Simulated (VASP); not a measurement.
**Li3Al4InSnPt2 (an interface model): single point with PBE**

Crystal: Li3Al4InSnPt2 (an interface model).

```
CELL_PARAMETERS angstrom
-4.57708 0.01337 0.03843
-2.30012 3.97662 0.02140
0.09557 -0.00628 -11.24234
ATOMIC_POSITIONS crystal
Li 0.44311 0.93613 0.73733
Li 0.93149 0.99462 0.53188
Li 0.54371 0.71705 0.15440
Sn 0.03700 0.63595 0.88956
In 0.71062 0.32621 0.79446
Pt 0.22715 0.38014 0.33985
Pt 0.98117 0.04157 0.06295
Al 0.56605 0.66469 0.42625
Al 0.23616 0.36838 0.10653
Al 0.24786 0.31656 0.56650
Al 0.91110 0.04582 0.27186
```

The cell was built by a generator and needn't be a form met in nature.

```json
{
 "Program": "VASP 6.6.1",
 "Task": "single point",
 "Functional": "PBE",
 "Potentials or basis": "VASP PAW PBE potentials, release 64 (Li_sv, Sn_d, In_d, Pt, Al)",
 "Cutoff": "520 eV",
 "k mesh": "4 × 4 × 2, shifted",
 "Occupations": "fermi-dirac, width 0.05 eV",
 "Spin": "no spin polarisation",
 "Dipole correction": "no",
 "Further INCAR settings": "ALGO = Fast; EDIFF = 1e-06; NBANDS = 45"
}
```

```json
{
  "Largest force": "1.613 eV/Å",
  "Band gap on the k mesh": "none (metal or under the smearing width)"
}
```

Forces on the atoms (eV/Å):
```
Li   0.253  0.037 -0.126
Li   0.342 -0.056  0.095
Li  -0.681 -0.437 -0.304
Sn  -0.349  0.052  0.883
In   0.456 -1.033  0.558
Pt  -0.108  0.151 -0.303
Pt   1.505  0.300  0.221
Al  -0.318  0.224  0.195
Al  -1.212  0.354 -1.003
Al  -0.338  0.520  0.615
Al   0.452 -0.111 -0.831
```

Levels at points of the mesh, in eV from the Fermi level:
```
           k point  band 31  band 32  band 33  band 34  band 35  band 36  band 37  band 38
(0.12, 0.12, 0.25)    -0.39    -0.09     0.27     0.49     1.19     1.41     1.75     1.97
```

It took 6.7 min on 1 thread of Intel(R) Xeon(R) 6975P-C (Granite Rapids) (shared host), peak memory 0.44 GiB.

Caveat: the k mesh is coarse (spacing up to 0.40 Å⁻¹), so the values aren't converged. Spin-orbit coupling is left out, which matters for the levels of Pt.
